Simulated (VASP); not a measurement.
LiCl (rock salt) at five volumes. Calculation: RPA correlation on PBE orbitals, VASP's PBE PAW potentials (set 64) (plane waves; VASP). Settings: 500 eV cut-off, 4×4×4 Γ-centred mesh, Gaussian smearing of 0.010 eV, potentials Li_sv_GW Cl_GW.

The mesh is coarse, so the energies are not converged in k-points. The cut-off is the same at all volumes, and the totals scatter slightly about a smooth curve.

```
V (Å³/atom)  EXX (eV/atom)  RPA correlation (eV/atom)
-----------  -------------  -------------------------
15.617             -7.3022                    -6.7074
16.296             -7.3240                    -6.6880
16.975             -7.3378                    -6.6710
17.654             -7.3441                    -6.6541
18.333             -7.3454                    -6.6398
```

Q: Add the two parts and fit a third-order Birch-Murnaghan equation of state.

A: The totals are -14.0096, -14.0120, -14.0088, -13.9982, -13.9852 eV/atom, with V0 = 16.20 Å³/atom and B0 = 41 GPa. The bulk modulus is rough, since it rests on the curvature of five slightly scattered points.

The compound is LiCl in the rock salt structure.
